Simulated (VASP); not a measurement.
Given:

```
CELL_PARAMETERS angstrom
      2.85732     0.00000     0.00000
      0.00000     2.97161     0.00000
      0.00000     0.00000     2.97161
ATOMIC_POSITIONS crystal
  Cr 0.00000 0.00000 0.00000
  Cr 0.50000 0.50000 0.50000
```
Starting moments (μB, in the order of the record's atoms Cr Cr): 1.0 -1.0.

Calculation: PBE GGA, VASP's PBE PAW potentials (set 64) (plane waves; VASP 6.6.1). Settings: 480 eV cut-off, 12×12×12 Γ-centred mesh, first-order Methfessel-Paxton smearing of 0.10 eV, potentials Cr_pv.

Problem. Give the stress tensor in GPa (positive for a compressed cell).

Solution. 
```
 -1.19    0.00    0.00
  0.00  -14.13    0.00
  0.00    0.00  -14.13
```
The pressure is its mean diagonal, -9.82 GPa.

The compound is Cr in the bcc, AFM order structure. This cell was strained or had an atom moved on purpose.
